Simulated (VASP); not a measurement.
VASP runs on CrO₂ (space group Pnnm) share one base input (PBEsol GGA, plane waves, VASP's PBE PAW potentials (set 64)) and change the settings named in each case.

POSCAR:
```
CrO2
1
    4.4480500000     0.0000000000     0.0000000000
    0.0000000000     4.5292400000     0.0000000000
    0.0000000000     0.0000000000     2.9859600000
Cr O
2 4
Direct
  0.5000000000   0.5000000000   0.5000000000
  0.0000000000   0.0000000000   0.0000000000
  0.7929700000   0.1898200000   0.5000000000
  0.2070300000   0.8101800000   0.5000000000
  0.2929700000   0.3101800000   0.0000000000
  0.7070300000   0.6898200000   0.0000000000
```

KPOINTS:
```
Regular mesh
0
G
4 4 5
0 0 0
```

**INCAR**
```
# general
SYSTEM  = CrO2
PREC    = Accurate
ENCUT   = 400   # plane-wave cut-off (eV)
LREAL   = .FALSE.
LASPH   = .TRUE.   # aspherical one-centre terms

# electronic loop
EDIFF   = 1E-6   # SCF stop (eV)
NELM    = 100   # most electronic steps
ALGO    = Normal
LMAXMIX = 4   # l cut-off of mixed one-centre charges

# smearing
ISMEAR  = 0   # Gaussian
SIGMA   = 0.272   # width (eV)

# functional
GGA     = PS

# spin
ISPIN   = 2   # spin-polarised

# ions
ISIF    = 2

# output
LWAVE   = .FALSE.
LCHARG  = .FALSE.
LORBIT  = 11
```

POTCAR, in this order: Cr_pv O (PBE.64 set). Program: vasp_std. The INCAR's line for the spin-polarised start is left out here.

```
change                                                                 E(σ→0) (eV/atom)  pressure (GPa)  largest force (eV/Å)  −TS (eV)
---------------------------------------------------------------------  ----------------  --------------  --------------------  --------
base run                                                                        -8.8036          -24.82                 0.366   -0.0690
GGA removed, POTCAR Cr_pv O (LDA.64 set)                                        -9.2058               ?                     ?         ?
KPOINTS 4×4×6 Γ-centred mesh                                                    -8.8044          -24.79                 0.364   -0.0660
LDAU = .TRUE., LDAUJ = 0 0, LDAUL = 2 -1, LDAUTYPE = 2, LDAUU = 4.0 0           -7.7338          -15.58                 0.103   -0.0440
```

**Question.** What belongs in the gaps?

**Answer.** 
- GGA removed, POTCAR Cr_pv O (LDA.64 set), pressure (GPa): -31.40
- GGA removed, POTCAR Cr_pv O (LDA.64 set), largest force (eV/Å): 0.414
- GGA removed, POTCAR Cr_pv O (LDA.64 set), −TS (eV): -0.0749

Energies of different potentials or functionals have different zeros.  The run has a spin-polarised start. Other spin orders were not tried in this run. At 400 eV the pressure can carry a Pulay error.

Left out are runs that ran out of time, are held back, or changed the cell or the kind of run, fixed moments of cells without a moment, rows past the twelfth, gaps on odd meshes, pressures of charged cells and columns that move by less than the noise.

The structure comes from a computed database's CrO2 entry (Pnnm); how it stands against other phases isn't given here. The cell was not relaxed at this level, forces remain on its atoms.
